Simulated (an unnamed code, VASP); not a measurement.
# Al2SeS (Al2SSe 3 layers, AB) in two plane-wave programs

Wanted: the spread between two codes on one cell, functional and k mesh. The cell is taken from a series of runs on this material, whose earlier steps may have relaxed, scaled, displaced or heated it; both programs get it as it stands.

Method: plane waves, with VASP 6.6.1 beside it; PBE with D3(BJ), in the unnamed code.

### 1. Starting point

The cell holds 12 atoms: 3 Se, 6 Al and 3 S. Its edges and angles: a = 3.639 Å, b = 3.639 Å, c = 38.830 Å, α = 90.0°, β = 90.0°, γ = 120.0°. Vacuum lies along c.

### 2. The unnamed code: single point, PBE with D3(BJ)

The unnamed code runs on its default PAW (the set named soft_2) files.

With cell and atoms fixed, the geometry can't cause a difference; cores, projectors, grids and the points listed under the comparison can.

File input.yaml:

```yaml
crystal:
  lattice:
    - [3.6385796146, 0.0, 0.0]
    - [-1.8192898073, 3.15110238, 0.0]
    - [0.0, 0.0, 38.8304388023]
  atoms:
    - { symbol: Se, position: [0.3333333333, 0.6666666667, 0.2317769327] }
    - { symbol: Al, position: [0.0, 0.0, 0.2631591042] }
    - { symbol: Al, position: [0.0, 0.0, 0.3293159851] }
    - { symbol: S, position: [0.3333333333, 0.6666666667, 0.3557677635] }
    - { symbol: Se, position: [0.6666666667, 0.3333333333, 0.4379794732] }
    - { symbol: Al, position: [0.3333333333, 0.6666666667, 0.4692928394] }
    - { symbol: Al, position: [0.3333333333, 0.6666666667, 0.5354174804] }
    - { symbol: S, position: [0.6666666667, 0.3333333333, 0.561845071] }
    - { symbol: Se, position: [0.3333333333, 0.6666666667, 0.6441993829] }
    - { symbol: Al, position: [0.0, 0.0, 0.6755051255] }
    - { symbol: Al, position: [0.0, 0.0, 0.7416810628] }
    - { symbol: S, position: [0.3333333333, 0.6666666667, 0.7682230673] }
kpoints:
  mp_grid: { grid: [18, 18, 1] }
  band_path:
    path: [[0, 0, 0], [0.5, 0, 0], [0.33333333, 0.33333333, 0], [0, 0, 0]]
    npoints: 16
hamiltonian:
  xc: pbe
  dispersion: d3bj
scf:
  occupations: { method: fermi_dirac, width: 0.02585 }
  convergence: { dr2_threshold: 1.0e-10 }
efield:
  axis: 3
  dipole_correction: true
  ramp_position: 0.97
  ramp_width: 0.06
  amplitude: 0
output:
  dos: { projected: true, e_range: [-6, 5] }
  bader: true
  write_potential: true
  write_density: true
  volumetric_format: npy
  elf: true
```

Launch:

```
> dft run input.yaml --threads 4 --pin off --max-ram 12288MiB --backend cpu --events-out ev --progress --plain --runs-dir out
```

Numbers of over 12 decimals in the logs are rounded to 6 here.

The program printed:

```text
Engine: dft, aarch64-unknown-linux-gnu
Pseudopotentials: kind: paw
Pseudopotential: Se, paw, valence charge 16, recommended cutoff 420 eV (normal), Se.paw
Pseudopotential: Al, paw, valence charge 3, recommended cutoff 420 eV (normal), Al.paw
Pseudopotential: S, paw, valence charge 6, recommended cutoff 420 eV (normal), S.paw
Functional definition: PBE
  parameter kappa = 0.804
  parameter beta = 0.066725
  exchange = pbe_x(kappa = kappa, mu = beta*pi^2/3)
  correlation = pbe_c(beta = beta)
Crystal: 12 atoms, lattice volume = 445.212 Å³
Basis set: ecut = 420 eV, 8589 PW (Γ)
Bands: 54, of which v1, the nominal top of the filled ones, is band 42 counted from 1 (41 counted from 0)
Symmetry: 6 space group operations
Space group: P3m1 (ITA 156), of the structure as read, at distance tolerance 7.6e-5 Å
k-points: 37 of 324 (time reversal used)
Non-local potential: Se, projectors of the file, l = 0: 2, l = 1: 2, l = 2: 3, l = 3: 1
Non-local potential: Al, projectors of the file, l = 0: 2, l = 1: 2, l = 2: 1
Non-local potential: S, projectors of the file, l = 0: 2, l = 1: 2, l = 2: 2
PAW form: soft (Blöchl's): semilocal exchange-correlation on the pseudo side does not see the compensation charge
PAW one-centre angular grid: Se, 590 points (default); XC on 64 Gauss nodes
PAW one-centre angular grid: Al, 110 points (default); XC on 64 Gauss nodes
PAW one-centre angular grid: S, 110 points (default); XC on 64 Gauss nodes
Initial density: superposition of atomic densities (neutral atoms: chi_scale 0, normalization atom), corrected by the library's trained network
Initial wavefunctions: pseudopotential atomic-orbital guess
Functional: x = pbe(κ = 0.804, μ = 0.219515), c = pbe(β = 0.066725)
SCF iter   1: F=—  HF=-22350.836235 eV  |F-HF|=—  |Δ(HF+E_count)|=         —  Δρ=1.87e-3  dr2=6.13e-2  ethr=1.77e-3  p=0.022 e·Å  D=8.76e-3 V/Å  ΔV_dip=-0.34 eV  dr2_dipole=1.20e-2  V_vac-E_F(+/−)=4.92/5.26 eV  ⟨swp⟩=8.3  Hψ=9327  notcnv=0  defer=20
efield: sawtooth ramp at fractional position 0.9700 (set: `efield.ramp_position`, or a place that a band, a saddle search or an elastic batch's reference lends), width 0.0600; the density the first Hamiltonian is built on has a dipole p = 0.022 e·Å; the dipole correction subtracts the counter field D = 8.76e-3 V/Å, which shifts the + side's vacuum level by -0.34 eV against the − side's; the planar-averaged density in the ramp window peaks in size at 7.7e-6 e/Å³
preconditioner: auto → Resta (q_TF=auto, 2.066 Å⁻¹)  ε∞=3.0  [insulator: Δε(μ)=1.482 eV  Ē_g=9.136 eV  σ=0.026 eV  W_gap=1.00  n_scr=66 (ndim 8)  ℏωp=12.9 eV  f_vac=0.378  D(μ)=0.00/eV (n_scr^D=0)  ε∞_Penn≈3.0  vacuum switching on, ρ_ref=6.1e-3 e/Å³]
SCF iter   2: F=—  HF=-22350.827897 eV  |F-HF|=—  |Δ(HF+E_count)|=   8.34e-3  Δρ=7.62e-4  dr2=5.05e-3  ethr=7.29e-5  p=-0.022 e·Å  D=-8.83e-3 V/Å  ΔV_dip=0.34 eV  dr2_dipole=1.92e-3  V_vac-E_F(+/−)=5.11/4.77 eV  ⟨swp⟩=3.5  Hψ=3458  notcnv=0  defer=183
SCF iter   3: F=—  HF=-22350.827799 eV  |F-HF|=—  |Δ(HF+E_count)|=   9.78e-5  Δρ=3.88e-4  dr2=9.15e-4  ethr=6.01e-6  p=-0.008 e·Å  D=-3.26e-3 V/Å  ΔV_dip=0.13 eV  dr2_dipole=1.07e-4  V_vac-E_F(+/−)=4.98/4.85 eV  ⟨swp⟩=2.3  Hψ=2772  notcnv=0  defer=183
SCF iter   4: F=—  HF=-22350.828159 eV  |F-HF|=—  |Δ(HF+E_count)|=   3.60e-4  Δρ=2.02e-4  dr2=2.84e-4  ethr=1.09e-6  p=-0.013 e·Å  D=-5.14e-3 V/Å  ΔV_dip=0.20 eV  dr2_dipole=1.91e-5  V_vac-E_F(+/−)=5.00/4.80 eV  ⟨swp⟩=2.1  Hψ=2503  notcnv=0  defer=183
SCF iter   5: F=—  HF=-22350.828268 eV  |F-HF|=—  |Δ(HF+E_count)|=   1.08e-4  Δρ=5.63e-5  dr2=1.76e-5  ethr=3.38e-7  p=-0.012 e·Å  D=-4.82e-3 V/Å  ΔV_dip=0.19 eV  dr2_dipole=2.49e-9  V_vac-E_F(+/−)=4.97/4.78 eV  ⟨swp⟩=2.1  Hψ=2843  notcnv=0  defer=179
SCF iter   6: F=—  HF=-22350.828280 eV  |F-HF|=—  |Δ(HF+E_count)|=   1.17e-5  Δρ=1.43e-5  dr2=2.34e-6  ethr=2.09e-8  p=-0.012 e·Å  D=-4.89e-3 V/Å  ΔV_dip=0.19 eV  dr2_dipole=3.78e-9  V_vac-E_F(+/−)=4.97/4.78 eV  ⟨swp⟩=2.0  Hψ=2756  notcnv=0  defer=179
SCF iter   7: F=—  HF=-22350.828302 eV  |F-HF|=—  |Δ(HF+E_count)|=   2.20e-5  Δρ=6.08e-6  dr2=5.23e-7  ethr=2.78e-9  p=-0.012 e·Å  D=-4.88e-3 V/Å  ΔV_dip=0.19 eV  dr2_dipole=2.80e-9  V_vac-E_F(+/−)=4.97/4.78 eV  ⟨swp⟩=2.0  Hψ=2550  notcnv=0  defer=179
SCF iter   8: F=—  HF=-22350.828302 eV  |F-HF|=—  |Δ(HF+E_count)|=   1.17e-7  Δρ=2.06e-6  dr2=2.89e-8  ethr=6.23e-10  p=-0.012 e·Å  D=-4.87e-3 V/Å  ΔV_dip=0.19 eV  dr2_dipole=2.67e-10  V_vac-E_F(+/−)=4.97/4.78 eV  ⟨swp⟩=2.0  Hψ=2533  notcnv=0  defer=179
SCF iter   9: F=—  HF=-22350.828302 eV  |F-HF|=—  |Δ(HF+E_count)|=   2.56e-8  Δρ=6.28e-7  dr2=3.02e-9  ethr=3.44e-11  p=-0.012 e·Å  D=-4.88e-3 V/Å  ΔV_dip=0.19 eV  dr2_dipole=3.23e-11  V_vac-E_F(+/−)=4.97/4.78 eV  ⟨swp⟩=2.0  Hψ=3017  notcnv=0  defer=179
SCF iter  10: F=—  HF=-22350.828302 eV  |F-HF|=—  |Δ(HF+E_count)|=   3.13e-9  Δρ=1.96e-7  dr2=5.03e-10  ethr=3.59e-12  p=-0.012 e·Å  D=-4.88e-3 V/Å  ΔV_dip=0.19 eV  dr2_dipole=2.26e-12  V_vac-E_F(+/−)=4.97/4.78 eV  ⟨swp⟩=2.0  Hψ=3002  notcnv=0  defer=179
SCF iter  11: F=—  HF=-22350.828302 eV  |F-HF|=—  |Δ(HF+E_count)|=  1.46e-10  Δρ=8.17e-8  dr2=1.08e-10  ethr=1.00e-12  p=-0.012 e·Å  D=-4.88e-3 V/Å  ΔV_dip=0.19 eV  dr2_dipole=7.06e-12  V_vac-E_F(+/−)=4.97/4.78 eV  ⟨swp⟩=13.6  Hψ=7493  notcnv=0
SCF iter  12: F=-22350.828302 eV  HF=-22350.828302 eV  |F-HF|=4.73e-11  |Δ(HF+E_count)|=  1.09e-11  Δρ=3.48e-8  dr2=1.68e-11  ethr=1.00e-12  p=-0.012 e·Å  D=-4.88e-3 V/Å  ΔV_dip=0.19 eV  dr2_dipole=5.38e-12  V_vac-E_F(+/−)=4.97/4.78 eV  ⟨swp⟩=2.3  Hψ=3736  notcnv=0
SCF 1 converged in 12 iterations: F = -22350.828302 eV  dr2 = 1.68e-11
  greatest PAW one-centre occupation: 1.000 electrons in one spin orbital (limit 2), on the Se atom at site 4 (counted from 0), in its partial waves of l = 2
NSCF: frozen V_eff on 49 k-points
efield: sawtooth ramp at fractional position 0.9700 (kept from the solve that this one continues, or follows in the run), width 0.0600; the density the first Hamiltonian is built on has a dipole p = -0.012 e·Å; the dipole correction subtracts the counter field D = -4.88e-3 V/Å, which shifts the + side's vacuum level by +0.19 eV against the − side's; the planar-averaged density in the ramp window peaks in size at 3.0e-6 e/Å³
WARN: The output density's exchange-correlation potential varies sharply where the density is thin. Do not read a vacuum level from v_tot or v_xc, or from such a field of the output density. On a cell that repeats whose density bears no net charge and no dipole along the vacuum's axis use v_es (v_loc + v_h of the components); under efield.dipole_correction with no amplitude use v_es + v_field, which holds any externa [...]
SCF converged after 12 iterations
Free energy (F): -22350.828302 eV
Harris-Foulkes:  -22350.828302 eV  (|F-HF|=4.73e-11)
Internal energy: -22350.828302 eV  (E = F + TS)
E sigma→0 (E₀):  -22350.828302 eV
Fermi energy:    1.833923 eV
Dipole field:    D = -0.004875 V/Å  (p = -0.011994 e·Å, saw-weighted, corrected)
Work function:   Φ+ = 4.9660 eV   Φ− = 4.7767 eV
Levels:          The Fermi level and band energies are counted from a zero that moves with the ramp; work functions are not
--- Per-component energies (eV) ---
  E_band       = -1601.959771
  E_kinetic    = 814.890208
  E_local      = -64506.671479  (includes V_loc(G=0)·N_el)
  E_nonlocal   = -1640.488923
  E_hartree    = 31919.482604
  E_xc         = -842.508432
  E_vxc        = -730.499969  (∫ρ·V_xc dr)
  E_paw        = -10337.995372  (= ΣΔE_a)
  E_vpaw       = 622.191609  (= ΣTr[D̂ρ^β])
  E_aug_tail   = -0.001764  (compensation charges beyond the density's cutoff)
  E_efield     = 0.000029  (sawtooth field / dipole correction)
  E_vefield    = -0.344183  (∫n·V_field dr)
  E_ewald      = 22245.525526
  E_disp       = -3.060699  (pairwise vdW)
  E_smearing   = -0.000000  (= −TS)
  E_closure    = -0.000000  (closes the sum)
  Σ components = -22350.828302   (vs F -22350.828302, Δ=0.00e0)
--- Band table (eV; the first three rows and the last of 37) ---
  k-point 0: bands = [... 38 lower, 0.4798, 0.4798, 0.5229, 1.0232, 3.7453, 3.9545, 4.1743, 4.7459, ... 8 higher]
  k-point 1: bands = [... 38 lower, 0.3752, 0.4288, 0.5928, 1.0371, 3.9357, 4.1295, 4.3430, 4.9527, ... 8 higher]
  k-point 2: bands = [... 38 lower, 0.2891, 0.3098, 0.6568, 1.0447, 4.3485, 4.5053, 4.6972, 5.1608, ... 8 higher]
  k-point 36: bands = [... 38 lower, -0.8496, -0.2023, -0.0814, -0.0714, 2.7101, 2.7409, 2.8336, 4.8223, ... 8 higher]
--- Bader charges: 12 sites ---
  site symbol  charge [e]  shift [e] shared [e]
     0     Se     -1.4374     0.0003    -1.4374
     1     Al      1.7301     0.0108     1.5510
     2     Al      1.5113     0.0027     1.4122
     3      S     -1.5261     0.0000    -1.5289
     4     Se     -1.4345     0.0003    -1.4345
     5     Al      1.7347     0.0079     1.5545
     6     Al      1.5114     0.0027     1.4095
     7      S     -1.5266     0.0000    -1.5293
     8     Se     -1.4348     0.0003    -1.4348
     9     Al      1.7310     0.0105     1.5559
    10     Al      1.5091     0.0028     1.4077
    11      S     -1.5229     0.0000    -1.5257
  maxima off the nuclei: 3, with 0.8453 electrons
  on the straight line to a nucleus their density falls by 4.8e-4 to 6.3e-4 of itself; PAW files or a low cutoff
  can make one that falls by little (a run on other files and one at a higher cutoff tell): if they did, read the shared
  charge, to which what the maxima have on the atom's side is counted
  estimated error of the sums over rays = 4.9e-4 e
```

The job ended after 84 s (4 threads of Arm Neoverse V2, shared host; peak memory 1.4 GiB).

Reading the cycles: dr2 is the Hartree energy of the density residual (eV), the measure of convergence; HF is the Harris–Foulkes estimate of the energy, which meets the free energy F at convergence.

[end of part 1 of 2]

[Lines on the potential files, build, host, timing and source positions are cut from VASP's logs without a mark.]

[Logs are printed without paths, hosts, clocks, repeated set-up lines and the standing remarks that a program may print on its own settings, such as how far it seeks lower states.]

[Hosts, paths, dates, database ids (printed as entryN), source tags and the programs' standing remarks are cut or masked in the printed files.]

[VASP runs that did not converge can be left out without a line of their own.]
